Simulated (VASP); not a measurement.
# NiAg3O4 (I-42m) in VASP: single point with r2SCAN

Aim: the single point of NiAg3O4 with r2SCAN.

All numbers are computed with VASP 6.6.1; they aren't measurements. Logs are shortened: lines on timing, memory, paths and dates and some standing lists are left out, and cuts for length are marked.

## (1) Starting point

It takes space group I-42m (No. 121, tetragonal). The conventional cell has a = 4.906 Å, b = 4.906 Å, c = 9.584 Å, α = 90.00°, β = 90.00°, γ = 90.00°. Ag (site symmetry -42m) is surrounded by 4 O at 2.30 Å. Ag (site symmetry -4) is surrounded by 4 O at 2.28 Å. Ni (site symmetry -42m) is surrounded by 4 O at 1.68 Å. Around O (site symmetry m) lie 1 Ni at 1.68 Å.

The cell was built by a generator and needn't be a form met in nature.

## (2) Single point, r2SCAN

POSCAR

```
NiAg3O4
1.0
    0.0000000000      4.9061703400      0.0000000000
    4.9061703400      0.0000000000      0.0000000000
    2.4530856700      2.4530856700     -4.7919277000
Ag Ni O
3 1 4
Direct
    0.5000000000      0.5000000000      0.0000000000
    0.2500000000      0.7500000000      0.5000000000
    0.7500000000      0.2500000000      0.5000000000
    0.0000000000      0.0000000000      0.0000000000
    0.0989000000      0.7005000000      0.2006000000
    0.2995000000      0.2995000000      0.7994000000
    0.7005000000      0.0989000000      0.2006000000
    0.9011000000      0.9011000000      0.7994000000
```

INCAR.step1

```
ALGO = Normal
EDIFF = 1E-4
ENCUT = 520
GGA = PE
ISMEAR = -1
LASPH = True
LCHARG = False
LREAL = False
LWAVE = True
NBANDS = 44
NELM = 100
PREC = Accurate
SIGMA = 0.1
```

INCAR.step2

```
ALGO = Normal
EDIFF = 1E-6
ENCUT = 520
ISIF = 2
ISMEAR = -1
ISTART = 1
LASPH = True
LCHARG = True
LELF = True
LMIXTAU = True
LREAL = False
LVHAR = True
LWAVE = False
METAGGA = R2SCAN
NBANDS = 44
NELM = 100
PREC = Accurate
SIGMA = 0.1
```

KPOINTS

```
k-points
0
Gamma
  5 5 5
```

Potentials or basis: VASP PAW PBE potentials, release 64 (Ag, Ni, O).

Started as:

```bash
$ cat potpaw_PBE.64/Ag/POTCAR potpaw_PBE.64/Ni/POTCAR potpaw_PBE.64/O/POTCAR > POTCAR
$ cp INCAR.step1 INCAR
$ mpirun -np 1 vasp_std > vasp.out
$ cp INCAR.step2 INCAR
$ mpirun -np 1 vasp_std > vasp.out
```

OUTCAR:

```text
EDIFF = 1E-6
   ENCUT = 520
   ISIF = 2
   ISMEAR = -1
   ISTART = 1
   LASPH = True
   LREAL = False
   METAGGA = R2SCAN
   NELM = 100
   PREC = Accurate

 ion  position               nearest neighbor table
   1  0.500  0.500  0.000-   8 2.30   7 2.30   5 2.30   6 2.30   2 3.43   3 3.43   2 3.43   3 3.43
                             2 3.43   3 3.43   2 3.43   3 3.43
   2  0.250  0.750  0.500-   7 2.28   6 2.28   8 2.28   5 2.28   1 3.43   1 3.43   1 3.43   1 3.43
                             3 3.47   3 3.47   3 3.47   3 3.47
   3  0.750  0.250  0.500-   5 2.28   6 2.28   8 2.28   7 2.28   1 3.43   1 3.43   1 3.43   1 3.43
                             2 3.47   2 3.47   2 3.47   2 3.47
   4  0.000  0.000  0.000-   6 1.68   5 1.68   7 1.68   8 1.68
   5  0.099  0.700  0.201-   4 1.68   3 2.28   2 2.28   1 2.30
   6  0.300  0.300  0.799-   4 1.68   3 2.28   2 2.28   1 2.30
   7  0.700  0.099  0.201-   4 1.68   2 2.28   3 2.28   1 2.30
   8  0.901  0.901  0.799-   4 1.68   3 2.28   2 2.28   1 2.30

  LATTYP: Found a body centered tetragonal cell.
 ALAT       =     4.9061703400
 C/A-ratio  =     1.9534289957

  Lattice vectors:

 A1 = (  -2.4530856700,   2.4530846700,   4.7919277000)
 A2 = (   2.4530846700,  -2.4530856700,   4.7919277000)
 A3 = (   2.4530856700,   2.4530856700,  -4.7919277000)

Analysis of symmetry for initial positions (statically):
=====================================================================
 Subroutine PRICEL returns:
 Original cell was already a primitive cell.

 Routine SETGRP: Setting up the symmetry group for a
 body centered tetragonal supercell.

 Subroutine GETGRP returns: Found  8 space group operations
 (whereof  8 operations were pure point group operations)
 out of a pool of 16 trial point group operations.

The static configuration has the point symmetry D_2d.

Analysis of symmetry for dynamics (positions and initial velocities):
=====================================================================
 Subroutine PRICEL returns:
 Original cell was already a primitive cell.

 Routine SETGRP: Setting up the symmetry group for a
 body centered tetragonal supercell.

 Subroutine GETGRP returns: Found  8 space group operations
 (whereof  8 operations were pure point group operations)
 out of a pool of 16 trial point group operations.

The dynamic configuration has the point symmetry D_2d.

 Subroutine INISYM returns: Found  8 space group operations
 (whereof  8 operations are pure point group operations),
 and found     1 'primitive' translations

----------------------------------------------------------------------------------------

                                     Primitive cell

  volume of cell :     115.3441

  direct lattice vectors                    reciprocal lattice vectors
     0.000000000  4.906170340  0.000000000     0.000000000  0.203824965  0.104342163
     4.906170340  0.000000000  0.000000000     0.203824965  0.000000000  0.104342163
     2.453085670  2.453085670 -4.791927700     0.000000000  0.000000000 -0.208684284

  length of vectors
     4.906170340  4.906170340  5.915896356     0.228980138  0.228980138  0.208684284

  position of ions in fractional coordinates (direct lattice)
     0.500000000  0.500000000  0.000000000
     0.250000000  0.750000000  0.500000000
     0.750000000  0.250000000  0.500000000
     0.000000000  0.000000000  0.000000000
     0.098900000  0.700500000  0.200600000
     0.299500000  0.299500000  0.799400000
     0.700500000  0.098900000  0.200600000
     0.901100000  0.901100000  0.799400000

  ion indices of the primitive-cell ions
   primitive index   ion index
                 1           1
                 2           2
                 3           3
                 4           4
                 5           5
                 6           6
                 7           7
                 8           8

----------------------------------------------------------------------------------------

 KPOINTS: k-points

Automatic generation of k-mesh.
 Grid dimensions read from file:
 generate k-points for:    5    5    5

 Generating k-lattice:

  Cartesian coordinates                     Fractional coordinates (reciprocal lattice)
     0.000000000  0.040764993  0.020868433     0.200000000  0.000000000  0.000000000
     0.040764993  0.000000000  0.020868433     0.000000000  0.200000000  0.000000000
     0.000000000  0.000000000 -0.041736857     0.000000000  0.000000000  0.200000000

  Length of vectors
     0.045796028  0.045796028  0.041736857

  Shift w.r.t. Gamma in fractional coordinates (k-lattice)
     0.000000000  0.000000000  0.000000000

 Subroutine IBZKPT returns following result:
 ===========================================

 Found     18 irreducible k-points:

 Following reciprocal coordinates:
            Coordinates               Weight
  0.000000  0.000000  0.000000      1.000000
  0.200000  0.000000  0.000000      8.000000
  0.400000  0.000000  0.000000      8.000000
  0.200000  0.200000  0.000000      8.000000
  0.400000  0.200000  0.000000     16.000000
 -0.400000  0.200000 -0.000000     16.000000
[... 10 lines left out ...]
  0.000000  0.000000  0.400000      2.000000
 -0.200000  0.000000  0.400000      4.000000
   k-points           NKPTS =     18   k-points in BZ     NKDIM =     18   number of bands    NBANDS=     44
   number of dos      NEDOS =    301   number of ions     NIONS =      8
   total plane-waves  NPLWV =  62208
   dimension x,y,z NGX =    36 NGY =   36 NGZ =   48
   dimension x,y,z NGXF=    72 NGYF=   72 NGZF=   96
   ions per type =               3   1   4
   NGX,Y,Z   is equivalent  to a cutoff of  12.20, 12.20, 13.49 a.u.
   NGXF,Y,Z  is equivalent  to a cutoff of  24.40, 24.40, 26.98 a.u.
 SYSTEM =  unknown system
   PREC   = accura    normal or accurate (medium, high low for compatibility)
   ISTART =      1    job   : 0-new  1-cont  2-samecut
   ICHARG =      0    charge: 1-file 2-atom 10-const
   ISPIN  =      1    spin polarized calculation?
   LNONCOLLINEAR =      F non collinear calculations
   LSORBIT =      F    spin-orbit coupling
   LASPH  =      T    aspherical Exc in radial PAW
   ENCUT  =  520.0 eV  38.22 Ry    6.18 a.u.   9.12  9.12 11.00*2*pi/ulx,y,z
   NELM   =    100;   NELMIN=  2; NELMDL=  0     # of ELM steps
   EDIFF  = 0.1E-05   stopping-criterion for ELM
   LREAL  =      F    real-space projection
   EDIFFG = 0.1E-04   stopping-criterion for IOM
   NSW    =      0    number of steps for IOM
   IBRION =     -1    ionic relax: 0-MD 1-quasi-New 2-CG
   NFREE  =      0    steps in history (QN), initial steepest desc. (CG)
   ISIF   =      2    stress and relaxation
   ISYM   =      2    0-nonsym 1-usesym 2-fastsym
   POTIM  = 0.5000    time-step for ionic-motion
   TEBEG  =    0.0;   TEEND  =   0.0 temperature during run
   PSTRESS=    0.0 pullay stress
   NELECT =      67.0000    total number of electrons
   NUPDOWN=      -1.0000    fix difference up-down
   EMIN   =  10.00;   EMAX   =-10.00  energy-range for DOS
   EFERMI =   0.00;   METHOD = LEGACY
   ISMEAR =    -1;   SIGMA  =   0.10  broadening in eV -4-tet -1-fermi 0-gaus
   EFERMI_NEDOS =   21; number of points for ismear=-14 and -15
   IALGO  =     38    algorithm
   IMIX   =      4    mixing-type and parameters
     AMIX     =   0.40;   BMIX     =  1.00
     AMIX_MAG =   1.60;   BMIX_MAG =  1.00
  volume/ion in A,a.u.               =      14.42        97.30
  Fermi-wavevector in a.u.,A,eV,Ry     =   1.365949  2.581270 25.385990  1.865818
  Thomas-Fermi vector in A             =   2.492133
   LORBIT       =      0    0 simple, 1 ext, 2 COOP (PROOUT), +10 PAW based schemes
   METAGGA = R2SCAN    functional components
   LHFCALC =     F    Hartree Fock is set to
   AEXX    =    0.0000 exact exchange contribution
   IVDW    =     0    specifies the selected vdW correction
   LEPSILON=     F    determine dielectric tensor
   LRPA    =     F    only Hartree local field effects (RPA)
 non-spin polarized calculation
  energy-cutoff  :      520.00
  volume of cell :      115.34
 maximum number of plane-waves:      3138
   NGX = 19   NGY = 19   NGZ = 21

 number of electron      67.0000002 magnetization

 Free energy of the ion-electron system (eV)
  ---------------------------------------------------
  ext. energy  EPLUGINS =         0.00000000
  ---------------------------------------------------
  free energy    TOTEN  =      -101.11082132 eV

  energy without entropy =     -100.96753981  energy(sigma->0) =     -101.03918057

 E-fermi :   3.9240     XC(G=0): -11.2055

 val. band max:        3.9185712678   @ k =  -0.2000   0.0000   0.4000
 cond. band min:       3.9363594540   @ k =  -0.4000   0.4000   0.0000
 fundamental gap:      0.0177881862
 Fermi energy:         3.9239714671

 k-point     1 :       0.0000    0.0000    0.0000
  band No.  band energies     occupation
      1     -16.0001      2.00000
      2     -15.3005      2.00000
      3     -15.2964      2.00000
      4     -15.2964      2.00000
      5      -2.3626      2.00000
      6      -2.3626      2.00000
[... 36 lines left out ...]
     43      14.0710      0.00000
     44      14.7068      0.00000

 k-point     2 :       0.2000    0.0000    0.0000
  band No.  band energies     occupation
      1     -15.9593      2.00000
      2     -15.3251      2.00000
      3     -15.3057      2.00000
      4     -15.3031      2.00000
      5      -2.4212      2.00000
      6      -2.3595      2.00000
[... 36 lines left out ...]
     43      13.9239      0.00000
     44      14.0194      0.00000

 k-point     3 :       0.4000    0.0000    0.0000
  band No.  band energies     occupation
      1     -15.8825      2.00000
      2     -15.3815      2.00000
      3     -15.3146      2.00000
      4     -15.3135      2.00000
      5      -2.4968      2.00000
      6      -2.3577      2.00000
[... 36 lines left out ...]
     43      13.7207      0.00000
     44      13.8357      0.00000

 k-point     4 :       0.2000    0.2000    0.0000
  band No.  band energies     occupation
      1     -15.9155      2.00000
      2     -15.3416      2.00000
      3     -15.3181      2.00000
      4     -15.3166      2.00000
      5      -2.4490      2.00000
      6      -2.3721      2.00000
[... 600 lines left out ...]
     43      14.0678      0.00000
     44      14.9247      0.00000

 k-point    17 :       0.0000    0.0000    0.4000
  band No.  band energies     occupation
      1     -15.9200      2.00000
      2     -15.3787      2.00000
      3     -15.2959      2.00000
      4     -15.2959      2.00000
      5      -2.5806      2.00000
      6      -2.4148      2.00000
[... 36 lines left out ...]
     43      14.5443      0.00000
     44      15.9948      0.00000

 k-point    18 :      -0.2000    0.0000    0.4000
  band No.  band energies     occupation
      1     -15.8896      2.00000
      2     -15.3789      2.00000
      3     -15.3252      2.00000
      4     -15.2964      2.00000
      5      -2.5370      2.00000
      6      -2.4469      2.00000
[... 36 lines left out ...]
     43      14.2379      0.00000
     44      14.9743      0.00000

------------------------ aborting loop because EDIFF is reached ----------------------------------------

  FORCE on cell =-STRESS in cart. coord.  units (eV):
  Direction    XX          YY          ZZ          XY          YZ          ZX
  --------------------------------------------------------------------------------------
  -------------------------------------------------------------------------------------
  Total        3.2096444      3.2096444      2.9829912      0.0000000     -0.0000003     -0.0000003
  in kB       44.5832784     44.5832784     41.4349723      0.0000000     -0.0000043     -0.0000043
  external PRESSURE =      43.5338430 kB  Pullay stress =       0.0000000 kB

 VOLUME and BASIS-vectors are now :
 -----------------------------------------------------------------------------
  energy-cutoff  :      520.00
  volume of cell :      115.34
      direct lattice vectors                 reciprocal lattice vectors
     0.000000000  4.906170340  0.000000000     0.000000000  0.203824965  0.104342163
     4.906170340  0.000000000  0.000000000     0.203824965  0.000000000  0.104342163
     2.453085670  2.453085670 -4.791927700     0.000000000  0.000000000 -0.208684284

 POSITION                                       TOTAL-FORCE (eV/Angst)
 -----------------------------------------------------------------------------------
      2.45309      2.45309      0.00000        -0.000000      0.000000      0.000000
      4.90617      2.45309     -2.39596         0.000000      0.000000      0.000000
      2.45309      4.90617     -2.39596        -0.000000      0.000000      0.000000
      0.00000      0.00000      0.00000         0.000000      0.000000      0.000000
      3.92886      0.97731     -0.96126        -1.208984      1.208984     -1.163154
      3.43039      3.43039     -3.83067         1.208984      1.208984      1.163154
      0.97731      3.92886     -0.96126         1.208984     -1.208984     -1.163154
      6.38195      6.38195     -3.83067        -1.208984     -1.208984      1.163154
 -----------------------------------------------------------------------------------
    total drift:                                0.000181      0.000181     -0.000084

  FREE ENERGIE OF THE ION-ELECTRON SYSTEM (eV)
  ---------------------------------------------------
  free  energy   TOTEN  =      -101.1108213234 eV

  energy  without entropy=     -100.9675398097  energy(sigma->0) =     -101.03918057
```

Run time: 3.6 min. Hardware: 1 thread of Intel Xeon Platinum 8488C (Sapphire Rapids), shared host; peak memory 0.3 GiB.

What came out:

* Free energy: -101.1108 eV
* Pressure: 4.4 GPa
* Largest force: 2.068 eV/Å
* Band gap on the k mesh: none (metal or under the smearing width)

Forces in eV/Å, atoms in the order of the input:
```
Ag   0.000  0.000  0.000
Ag   0.000  0.000  0.000
Ag   0.000  0.000  0.000
Ni   0.000  0.000  0.000
O   -1.209  1.209 -1.163
O    1.209  1.209  1.163
O    1.209 -1.209 -1.163
O   -1.209 -1.209  1.163
```

Stress tensor (GPa, compression positive):
```
4.46 0.00 0.00
0.00 4.46 0.00
0.00 0.00 4.14
```

Levels at points of the mesh, in eV from the Fermi level:
```csv
k point,band 29,band 30,band 31,band 32,band 33,band 34,band 35,band 36,band 37,band 38
"(0.00, 0.00, 0.00)",-1.68,-1.68,-1.31,-1.05,-0.79,0.44,0.96,1.02,1.02,5.92
```

Caveat: the PAW data sets were made with another functional, which shifts forces and pressure a little; an odd number of electrons without spin polarisation forces a metal; a magnetic or distorted state may lie lower; the run has no spin polarisation; semilocal functionals often make such compounds metallic where correlation or magnetic order opens a gap, which also shifts bond lengths. With open d or f shells a metallic result of r2SCAN can be an artefact of self-interaction; +U or a hybrid may open a gap.
